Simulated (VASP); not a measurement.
Here is the system:

```
GdScO3
1.0
    5.75678     0.00000     0.00000
    0.00000     7.96256     0.00000
    0.00000     0.00000     5.49028
Gd Sc O
4 4 12
Direct
  0.06034   0.75000   0.98114
  0.93966   0.25000   0.01886
  0.43966   0.25000   0.48114
  0.56034   0.75000   0.51886
  0.50000   0.50000   0.00000
  0.00000   0.50000   0.50000
  0.00000   0.00000   0.50000
  0.50000   0.00000   0.00000
  0.30385   0.56502   0.69357
  0.69615   0.43498   0.30643
  0.19615   0.43498   0.19357
  0.80385   0.56502   0.80643
  0.80385   0.93498   0.80643
  0.19615   0.06502   0.19357
  0.69615   0.06502   0.30643
  0.30385   0.93498   0.69357
  0.55166   0.25000   0.87629
  0.44834   0.75000   0.12371
  0.94834   0.75000   0.37629
  0.05166   0.25000   0.62371
```

Method: PBE GGA, VASP's PBE PAW potentials (set 64) (plane waves; VASP). Run with LREAL = Auto, 400 eV cut-off, 3×2×3 Γ-centred mesh, Gaussian smearing of 0.050 eV, potentials Gd Sc_sv O.

At this cut-off the stress carries a Pulay error, which pulls relaxed volumes low. The run has a spin-polarised start. It ended ferromagnetic, with 28 μB per cell. Other spin orders were not tried in this run.

Problem. Give the stress tensor in GPa (positive for a compressed cell).

Solution. 
```
-2.21   0.00   0.00
 0.00  -2.20   0.00
 0.00   0.00  -2.39
```
The pressure is its mean diagonal, -2.27 GPa.

The structure comes from a computed database's GdScO3 entry; how it stands against other phases isn't given here. The cell was not relaxed at this level.
